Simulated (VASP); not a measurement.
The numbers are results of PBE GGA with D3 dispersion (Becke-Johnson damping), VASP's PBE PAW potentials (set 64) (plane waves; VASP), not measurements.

Input for VASP

**KPOINTS**
```
Automatic mesh
0
Gamma
6 6 1
0 0 0
```

INCAR:
```
GGA = PE
LDIPOL = T
NELM = 100   # most electronic steps
DIPOL = 0.5 0.5 0.5
EDIFF = 1E-6   # SCF stop (eV)
IVDW = 12   # D3, Becke-Johnson
LVHAR = T
ENCUT = 450   # plane-wave cut-off (eV)
LMAXMIX = 4
PREC = Normal
LASPH = T
IDIPOL = 3
LWAVE = F
LORBIT = 11   # lm-projected
SIGMA = 0.1
ISMEAR = 1
LCHARG = F
LREAL = Auto
SYSTEM = C on Ag
NELMIN = 4
ALGO = Normal
SYMPREC = 1E-4
```

### POSCAR
```
C on Ag
1
    4.9200000000     0.0000000000     0.0000000000
   -2.4600000000     4.2608450000     0.0000000000
    0.0000000000     0.0000000000    24.9840880000
Ag C
12 8
Direct
  0.0000000000   0.0000000000   0.2948834921
  0.3333597282   0.0000267282   0.3894769796
  0.3330952236   0.3333330000   0.4833585918
  0.0000000000   0.0000000000   0.5785231497
  0.3333330000   0.6666670000   0.2948834921
  0.6666670000   0.6666402718   0.3894769796
  0.6666670000   0.9997622236   0.4833585918
  0.3333330000   0.6666670000   0.5785231497
  0.6666670000   0.3333330000   0.2945581979
  0.9999732718   0.3333330000   0.3894769796
  0.0002377764   0.6669047764   0.4833585918
  0.6666670000   0.3333330000   0.5778341377
  0.5000816813   0.5001424590   0.7080521527
  0.3333330000   0.6666670000   0.7080013753
  0.4998575410   0.9999392223   0.7080521527
  0.3332722223   0.1665245410   0.7080521527
  0.0000607777   0.4999183187   0.7080521527
  0.8332513187   0.6667277777   0.7080521527
  0.0000000000   0.0000000000   0.7080013753
  0.8334754590   0.1667486813   0.7080521527
```

POTCAR, in this order: Ag C (PBE.64 set). Program: vasp_std. Read from the step before: WAVECAR.

The resulting files:

File OSZICAR:
```
       N       E                     dE             d eps       ncg     rms          rms(c)
DAV:   1    -0.104021276833E+03   -0.10402E+03   -0.23299E-03  1870   0.366E-01    0.660E-02
DAV:   2    -0.104031192009E+03   -0.99152E-02   -0.49091E-02  1938   0.173E+00    0.358E-01
DAV:   3    -0.104020583110E+03    0.10609E-01   -0.32778E-02  1942   0.139E+00    0.351E-02
DAV:   4    -0.104020641406E+03   -0.58297E-04   -0.17825E-04  1410   0.566E-02    0.230E-02
DAV:   5    -0.104020601304E+03    0.40103E-04   -0.13276E-05  1546   0.190E-02    0.160E-02
DAV:   6    -0.104020568683E+03    0.32620E-04   -0.83294E-06  1372   0.158E-02    0.761E-03
DAV:   7    -0.104020563011E+03    0.56727E-05   -0.78922E-06  1300   0.916E-03    0.414E-03
DAV:   8    -0.104020561037E+03    0.19734E-05   -0.86300E-07   940   0.494E-03    0.232E-03
DAV:   9    -0.104020560247E+03    0.79061E-06   -0.92422E-07   928   0.554E-03
   1 F= -.11105562E+03 E0= -.11105307E+03  d E =-.767060E-02
```

File OUTCAR:
```
------------------------ aborting loop because EDIFF is reached ----------------------------------------
 Edisp (eV)   -7.03506
  FORCE on cell =-STRESS in cart. coord.  units (eV):
  Direction    XX          YY          ZZ          XY          YZ          ZX
  --------------------------------------------------------------------------------------
  Total       4.96409     4.96409     0.17666     0.00000     0.00000     0.00000
  in kB      15.18537    15.18537     0.54040     0.00000     0.00000     0.00000
  external pressure =       10.30 kB  Pullay stress =        0.00 kB
  volume of cell :      523.75
      direct lattice vectors                 reciprocal lattice vectors
     4.920000000  0.000000000  0.000000000     0.203252033  0.117347615  0.000000000
    -2.460000000  4.260845000  0.000000000     0.000000000  0.234695231  0.000000000
     0.000000000  0.000000000 24.984088000     0.000000000  0.000000000  0.040025475
 POSITION                                       TOTAL-FORCE (eV/Angst)
 -----------------------------------------------------------------------------------
      0.00000      0.00000      7.36740        -0.000000      0.000000     -0.054733
      1.64006      0.00011      9.73073         0.000586      0.001015      0.021822
      0.81883      1.42028     12.07627        -0.007376      0.000000      0.044169
      0.00000      0.00000     14.45387        -0.000000      0.000000     -0.017151
     -0.00000      2.84056      7.36740        -0.000000      0.000000     -0.054733
      1.64007      2.84045      9.73073         0.000586     -0.001015      0.021822
      0.82059      4.25983     12.07627         0.003688     -0.006388      0.044169
     -0.00000      2.84056     14.45387        -0.000000      0.000000     -0.017151
      2.46000      1.42028      7.35927        -0.000000      0.000000     -0.023432
      4.09987      1.42028      9.73073        -0.001173      0.000000      0.021822
     -1.63942      2.84158     12.07627         0.003688      0.006388      0.044169
      2.46000      1.42028     14.43666        -0.000000      0.000000     -0.020070
      1.23005      2.13103     17.69004         0.020610     -0.067722      0.012262
     -0.00000      2.84056     17.68877        -0.000000      0.000000     -0.042137
     -0.00055      4.26059     17.69004         0.048344      0.051710      0.012262
      1.23005      0.70954     17.69004         0.020610      0.067722      0.012262
     -1.22950      2.13007     17.69004        -0.068954      0.016012      0.012262
      2.45945      2.84082     17.69004         0.048344     -0.051710      0.012262
      0.00000      0.00000     17.68877        -0.000000      0.000000     -0.042137
      3.69050      0.71049     17.69004        -0.068954     -0.016012      0.012262
 -----------------------------------------------------------------------------------
    total drift:                                0.001866     -0.001072      0.024301
  FREE ENERGIE OF THE ION-ELECTRON SYSTEM (eV)
  ---------------------------------------------------
  free  energy   TOTEN  =      -111.0556239394 eV

  energy  without entropy=     -111.0479533344  energy(sigma->0) =     -111.05306707

 total charge

# of ion       s       p       d       tot
------------------------------------------
    1        0.440   0.244   9.172   9.856
    2        0.429   0.315   9.170   9.914
    3        0.428   0.315   9.170   9.913
    4        0.440   0.243   9.177   9.860
    5        0.440   0.244   9.172   9.856
    6        0.429   0.315   9.170   9.914
    7        0.428   0.315   9.170   9.913
    8        0.440   0.243   9.177   9.860
    9        0.440   0.243   9.173   9.855
   10        0.429   0.315   9.170   9.914
   11        0.428   0.315   9.170   9.913
   12        0.441   0.244   9.177   9.862
   13        0.867   1.795   0.000   2.661
   14        0.867   1.795   0.000   2.662
   15        0.867   1.795   0.000   2.661
   16        0.867   1.795   0.000   2.661
   17        0.867   1.795   0.000   2.661
   18        0.867   1.795   0.000   2.661
   19        0.867   1.795   0.000   2.662
   20        0.867   1.795   0.000   2.661
--------------------------------------------------
tot         12.147  17.709 110.068 139.923
```
(Selected blocks of OUTCAR.)

This is a static run: the atoms were held fixed, and forces of up to 0.07 eV/Å remain.  At this cut-off the stress carries a Pulay error, which pulls relaxed volumes low.

The cell is one graphene layer on four layers of Ag(111). The silver is compressed in plane to fit the graphene, so the in-plane stress also holds this strain.
